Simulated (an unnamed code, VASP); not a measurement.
## TaMoSeS3 (an interface model): VASP beside the unnamed code

```
S Ta Mo Se
1.0
     3.23560    0.00000    0.00000
    -1.61780    2.80211    0.00000
     0.00000    0.00000   24.52000
S Ta Mo Se
3 1 1 1
Cartesian
  1.6178 0.9340 7.5000
  1.6178 0.9340 10.6200
  0.0000 0.0000 13.8200
  0.0000 1.8681 9.0600
  0.0000 1.8681 15.3500
  0.0000 0.0000 17.0200
```

Alike in both runs: task relaxation of the atoms; functional PBEsol; dispersion D4; k mesh 12 × 12 × 1; occupations gaussian, width 0.04 eV; no spin polarisation.

|  | VASP | unnamed code |
| --- | --- | --- |
| version | VASP 6.6.1 | unnamed code |
| potentials or method | VASP PAW PBE potentials, release 64 (S, Ta_pv, Mo_sv, Se) | scalar-relativistic, plane waves, PAW |
| plane-wave cutoff (eV) | 520 | 420 |
| valence electrons in the cell | 49 | 61 |

|  | VASP | unnamed code | unnamed code less VASP |
| --- | --- | --- | --- |
| gap on the k mesh at the Fermi level, each at its own relaxed structure (eV) | none | none | - |
| energy change over the relaxation (meV/atom) | -10 | -10 | -0.1 |

A gap of «none» marks a metal or a gap that the smearing closes. The two sets of potentials don't hold the same shells in valence. The unnamed code warned: «pseudo_functional_mismatch».

 Spin-orbit coupling is left out, which matters for the levels of Ta.

Cost of the runs:

|  | VASP | unnamed code |
| --- | --- | --- |
| wall time | not given | 23 s |
| run on | 1 core | 2 threads |
| processor | Intel Xeon Platinum 8488C (Sapphire Rapids) | AMD EPYC 9R45 (Zen 5) |
| launch command | `mpirun -np 1 vasp_std > vasp.out` | `dft run input.yaml --threads 2 --pin off --max-ram 5120MiB --backend cpu --events-out ev --progress --plain --runs-dir out` |

Each time is that of a single run on a host shared with other jobs, which can slow it. The unnamed code's time covers its whole relaxation, of 6 steps. The unnamed code was a development build. These times show the scale of the cost.
